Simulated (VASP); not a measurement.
## CsH (space group Pm-3m): computed properties

All values below come from PBEsol GGA, VASP's PBE PAW potentials (set 64) (plane waves; VASP 6.6.1).

```
Item                                                                              Result
-----------------------------------------------  ---------------------------------------
space group                                                                  Pm-3m (221)
cell                                             a = b = c = 3.724 Å, α = β = γ = 90.00°
volume per atom                                                            25.83 Å³/atom
band gap (over mesh and band path)                                               2.49 eV
smallest direct gap (over mesh and band path)                                    2.49 eV
Hill bulk modulus                                                               15.0 GPa
Hill shear modulus                                                              11.9 GPa
Poisson's ratio                                                                    0.187
band-edge character without spin-orbit coupling                           direct, R to R
band gap with spin-orbit coupling                                                2.48 eV
density                                                                       4.30 g/cm³
C11                                                                             45.6 GPa
C44                                                                              7.4 GPa
```

```cif
data_HCs
_chemical_formula_sum 'Cs1 H1'
_space_group_name_H-M_alt 'P 1'
_space_group_IT_number 1
_cell_length_a 3.72420
_cell_length_b 3.72420
_cell_length_c 3.72420
_cell_angle_alpha 90.000
_cell_angle_beta 90.000
_cell_angle_gamma 90.000
loop_
_space_group_symop_operation_xyz
  'x, y, z'
loop_
_atom_site_label
_atom_site_type_symbol
_atom_site_fract_x
_atom_site_fract_y
_atom_site_fract_z
_atom_site_occupancy
Cs1 Cs 0.00000 0.00000 0.00000 1
H1 H 0.50000 0.50000 0.50000 1
```

Unless said otherwise, spin-orbit coupling is left out, though it shifts the bands of the heavy elements here.

The structure comes from a computed database's CsH entry (Pm-3m); how it stands against other phases isn't given here. It was relaxed first, which changed the volume by -7 %. Symmetry was kept, so distortions that lower it aren't found.
